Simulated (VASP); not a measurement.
Level of theory: MS2 meta-GGA, VASP's PBE PAW potentials (set 64) (plane waves; VASP).

A VASP calculation is set up with these files.

**KPOINTS_OPT**
```
k-points along high-symmetry lines
6
Line-mode
Reciprocal
  0.000000   0.000000   0.000000 ! GAMMA
  0.500000  -0.000000   0.000000 ! M

  0.500000  -0.000000   0.000000 ! M
  0.333333   0.333333   0.000000 ! K

  0.333333   0.333333   0.000000 ! K
  0.000000   0.000000   0.000000 ! GAMMA

  0.000000   0.000000   0.000000 ! GAMMA
  0.000000   0.000000   0.500000 ! A

  0.000000   0.000000   0.500000 ! A
  0.500000  -0.000000   0.500000 ! L

  0.500000  -0.000000   0.500000 ! L
  0.333333   0.333333   0.500000 ! H

  0.333333   0.333333   0.500000 ! H
  0.000000   0.000000   0.500000 ! A

  0.500000  -0.000000   0.500000 ! L
  0.500000  -0.000000   0.000000 ! M

  0.333333   0.333333   0.500000 ! H
  0.333333   0.333333   0.000000 ! K
```

INCAR:
```
ALGO=Normal
EDIFF=1E-7
ENCUT=520
ISIF=2
ISMEAR=-5
LASPH=.True.
LCHARG=.False.
LEFG=.True.
LMAXMIX=4
LMIXTAU=.True.
LORBIT=11
LREAL=.False.
LWAVE=.False.
METAGGA=MS2
NEDOS=601
NELM=100
PREC=Accurate
SYSTEM=Mg3Sb2
```

File POSCAR:
```
Mg3Sb2
4.5613970
  0.4999999504  -0.8660253528   0.0000000000
  0.4999999504   0.8660253528   0.0000000000
  0.0000000000   0.0000000000   1.5752334918
Mg Sb
3 2
Direct
  1.0000000000   1.0000000000   0.0000000000
  0.3333330000   0.6666670000   0.6338206118
  0.6666670000   0.3333330000   0.3661793882
  0.3333330000   0.6666670000   0.2248057081
  0.6666670000   0.3333330000   0.7751942919
```

### KPOINTS
```
Automatic
0
gamma
 6 6 4
0 0 0
```

POTCAR, in this order: Mg Sb (PBE.64 set). Program: vasp_std.

Output

**OUTCAR**
```
 ion  position               nearest neighbor table
   1  0.000  0.000  0.000-   4 3.09   5 3.09   5 3.09   4 3.09   5 3.09   4 3.09
   2  0.333  0.667  0.634-   5 2.82   5 2.82   5 2.82   4 2.94   3 3.26   3 3.26   3 3.26
   3  0.667  0.333  0.366-   4 2.82   4 2.82   4 2.82   5 2.94   2 3.26   2 3.26   2 3.26
   4  0.333  0.667  0.225-   3 2.82   3 2.82   3 2.82   2 2.94   1 3.09   1 3.09   1 3.09
   5  0.667  0.333  0.775-   2 2.82   2 2.82   2 2.82   3 2.94   1 3.09   1 3.09   1 3.09
  LATTYP: Found a hexagonal cell.
 ALAT       =     4.5613966855
 C/A-ratio  =     1.5752336004
 Subroutine PRICEL returns:
 Original cell was already a primitive cell.
 Subroutine GETGRP returns: Found 12 space group operations
The static configuration has the point symmetry D_3d.
The dynamic configuration has the point symmetry D_3d.
 Subroutine INISYM returns: Found 12 space group operations
 Subroutine IBZKPT returns following result:
 Found     24 irreducible k-points:

 Following reciprocal coordinates:
            Coordinates               Weight
  0.000000  0.000000  0.000000      1.000000
  0.166667 -0.000000  0.000000      6.000000
  0.333333 -0.000000  0.000000      6.000000
  0.500000  0.000000  0.000000      3.000000
  0.166667  0.166667  0.000000      6.000000
  0.333333  0.166667  0.000000     12.000000
  0.333333  0.333333  0.000000      2.000000
  0.000000  0.000000  0.250000      2.000000
  0.166667 -0.000000  0.250000      6.000000
 -0.000000  0.166667  0.250000      6.000000
  0.333333 -0.000000  0.250000      6.000000
 -0.000000  0.333333  0.250000      6.000000
  0.500000  0.000000  0.250000      6.000000
  0.166667  0.166667  0.250000     12.000000
  0.333333  0.166667  0.250000     12.000000
 -0.166667  0.500000  0.250000     12.000000
  0.333333  0.333333  0.250000      4.000000
  0.000000  0.000000  0.500000      1.000000
  0.166667 -0.000000  0.500000      6.000000
  0.333333 -0.000000  0.500000      6.000000
...
```

### OSZICAR
```
       N       E                     dE             d eps       ncg     rms          rms(c)
DAV:   1     0.377150504168E+02    0.37715E+02   -0.50389E+03   576   0.974E+02
DAV:   2    -0.217879526552E+02   -0.59503E+02   -0.54446E+02   700   0.145E+02
DAV:   3    -0.258277639352E+02   -0.40398E+01   -0.39448E+01   732   0.396E+01
DAV:   4    -0.259025813326E+02   -0.74817E-01   -0.74494E-01   676   0.559E+00
DAV:   5    -0.259037283012E+02   -0.11470E-02   -0.11468E-02   692   0.828E-01    0.719E+00
DAV:   6    -0.175622782331E+02    0.83415E+01   -0.56426E+00   576   0.264E+01    0.425E+00
DAV:   7    -0.174441087402E+02    0.11817E+00   -0.23824E+00   576   0.143E+01    0.354E-01
DAV:   8    -0.175795343199E+02   -0.13543E+00   -0.10212E-01   664   0.338E+00    0.371E-01
DAV:   9    -0.173841054073E+02    0.19543E+00   -0.34319E-01   592   0.762E+00    0.175E-01
DAV:  10    -0.175846363273E+02   -0.20053E+00   -0.36029E-01   584   0.815E+00    0.131E-01
DAV:  11    -0.176041886834E+02   -0.19552E-01   -0.16211E-02   616   0.179E+00    0.136E-01
DAV:  12    -0.176057805611E+02   -0.15919E-02   -0.34734E-03   628   0.628E-01    0.440E-02
DAV:  13    -0.176069593740E+02   -0.11788E-02   -0.10061E-03   612   0.397E-01    0.135E-02
DAV:  14    -0.176070790916E+02   -0.11972E-03   -0.10879E-03   620   0.420E-01    0.769E-03
DAV:  15    -0.176071438726E+02   -0.64781E-04   -0.72410E-05   640   0.130E-01    0.948E-03
DAV:  16    -0.176071209200E+02    0.22953E-04   -0.78963E-05   624   0.131E-01    0.273E-03
DAV:  17    -0.176071638777E+02   -0.42958E-04   -0.79690E-05   616   0.134E-01    0.226E-03
DAV:  18    -0.176071591306E+02    0.47471E-05   -0.10344E-05   632   0.474E-02    0.544E-04
DAV:  19    -0.176071620731E+02   -0.29425E-05   -0.17303E-06   616   0.220E-02    0.505E-04
DAV:  20    -0.176071619082E+02    0.16487E-06   -0.26738E-07   592   0.724E-03    0.399E-04
DAV:  21    -0.176071620954E+02   -0.18725E-06   -0.75206E-08   396   0.383E-03    0.187E-04
DAV:  22    -0.176071618982E+02    0.19723E-06   -0.30265E-08   376   0.235E-03    0.595E-05
DAV:  23    -0.176071619128E+02   -0.14633E-07   -0.22226E-09   364   0.545E-04
   1 F= -.17607162E+02 E0= -.17607162E+02  d E =0.000000E+00
       N       E                     dE             ncg
       N       E                     dE             ncg
       N       E                     dE             ncg
```

OUTCAR:
```
------------------------ aborting loop because EDIFF is reached ----------------------------------------
  FORCE on cell =-STRESS in cart. coord.  units (eV):
  Direction    XX          YY          ZZ          XY          YZ          ZX
  --------------------------------------------------------------------------------------
  Total       -0.0252035     -0.0252035     -0.0137066      0.0000000      0.0000000      0.0000000
  in kB       -0.3118908     -0.3118908     -0.1696182      0.0000000      0.0000000      0.0000000
  external PRESSURE =      -0.2644666 kB  Pullay stress =       0.0000000 kB
  volume of cell :      129.47
      direct lattice vectors                 reciprocal lattice vectors
     2.280698274 -3.950285446  0.000000000     0.219231104 -0.126573132  0.000000000
     2.280698274  3.950285446  0.000000000     0.219231104  0.126573132  0.000000000
     0.000000000  0.000000000  7.185265324     0.000000000  0.000000000  0.139173705
 POSITION                                       TOTAL-FORCE (eV/Angst)
 -----------------------------------------------------------------------------------
      0.00000      0.00000      0.00000         0.000000     -0.000000      0.000000
      2.28070      1.31676      4.55417         0.000000     -0.000000     -0.020699
      2.28070     -1.31676      2.63110         0.000000      0.000000      0.020699
      2.28070      1.31676      1.61529        -0.000000     -0.000000      0.004921
      2.28070     -1.31676      5.56998        -0.000000      0.000000     -0.004921
 -----------------------------------------------------------------------------------
    total drift:                               -0.000000      0.000000      0.000000
  FREE ENERGIE OF THE ION-ELECTRON SYSTEM (eV)
  ---------------------------------------------------
  free  energy   TOTEN  =       -17.6071619128 eV

  energy  without entropy=      -17.6071619128  energy(sigma->0) =      -17.60716191

 total charge

# of ion       s       p       d       tot
------------------------------------------
    1        0.149   0.102   0.019   0.270
    2        0.184   0.136   0.023   0.343
    3        0.184   0.136   0.023   0.343
    4        1.111   1.453   0.013   2.577
    5        1.111   1.453   0.013   2.577
--------------------------------------------------
tot          2.737   3.281   0.090   6.108

 Electric field gradients after diagonalization (V/A^2)
 (convention: |V_zz| > |V_xx| > |V_yy|)
----------------------------------------------------------------------
 ion       V_xx      V_yy      V_zz     asymmetry (V_yy - V_xx)/ V_zz
----------------------------------------------------------------------
   1      -0.753    -0.753     1.505       0.000
   2      -0.685    -0.685     1.370       0.000
   3      -0.685    -0.685     1.370       0.000
   4     -20.001   -20.000    40.001       0.000
   5     -20.001   -20.000    40.001       0.000
```
(Selected blocks of OUTCAR.)

The compound is Mg3Sb2 in the a-la2o3 structure. It was relaxed first.
